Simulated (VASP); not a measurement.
A convergence study with VASP on MnO (space group Cm): a few settings are varied, all else stays as given below, so the limit is that of these other settings. The cell's lengths are 1 % over those of the tabulated start and one atom is moved, so it is off equilibrium.

```
MnO
1.0
    4.52521     2.26260     2.26260
    2.26260     4.52521     2.26260
    2.26260     2.26260     4.52521
Mn O
2 2
Cartesian
  0.00000   0.00000   0.00000
  4.52521   4.52521   4.52521
  2.26260   2.26260   2.26260
  6.84841   6.78781   6.78781
```
Starting moments (μB, in the order of the record's atoms Mn Mn O O): 5.0 -5.0 0.0 0.0.

These are PBE GGA, VASP's PBE PAW potentials (set 64) (plane waves; VASP) values and carry that method's errors. The last row used: EDIFF = 1E-4, 700 eV cut-off, 7×7×7 Γ-centred mesh, Gaussian smearing of 0.050 eV, potentials Mn_pv O.

Gaps are read on the run's mesh, which can miss a band edge.

```tsv
setting	E (eV/atom)	pressure (GPa)	largest force (eV/Å)	gap on the mesh (eV)	moment (μB)	electronic steps
ALGO = Normal, EDIFF = 1E-2	-8.2636	-5.92	0.212	0.636	0.002	10
ALGO = Normal, EDIFF = 1E-3	-8.2636	-8.47	0.200	0.620	0.000	11
ALGO = Normal, EDIFF = 1E-4	-8.2636	-7.84	0.207	0.621	0.000	12
ALGO = Normal, EDIFF = 1E-5	-8.2636	-7.62	0.205	0.624	0.000	15
ALGO = Normal, EDIFF = 1E-6	-8.2636	-7.62	0.205	0.624	0.000	15
ALGO = Normal, EDIFF = 1E-7	-8.2636	-7.65	0.205	0.624	0.000	17
ALGO = Normal, EDIFF = 1E-8	-8.2636	-7.64	0.205	0.624	0.000	18
ALGO = Normal, EDIFF = 1E-9	-8.2636	-7.64	0.205	0.624	0.000	24
ALGO = Fast, EDIFF = 1E-2	-8.2638	-4.33	0.210	0.632	-0.002	11
ALGO = Fast, EDIFF = 1E-3	-8.2636	-7.89	0.206	0.624	0.000	13
ALGO = Fast, EDIFF = 1E-4	-8.2637	-7.99	0.204	0.623	0.000	14
```

Left out are rungs that failed or repeat a setting and relaxations that didn't move; long series are thinned to 24 rows.

The structure was generated: MnO was put into an ordered model structure (space group no. 225), which need not be its known phase. The cell was not relaxed at this level, it is distorted from the ideal structure. The spin order is the one that the start imposed; others were not tried in this run.
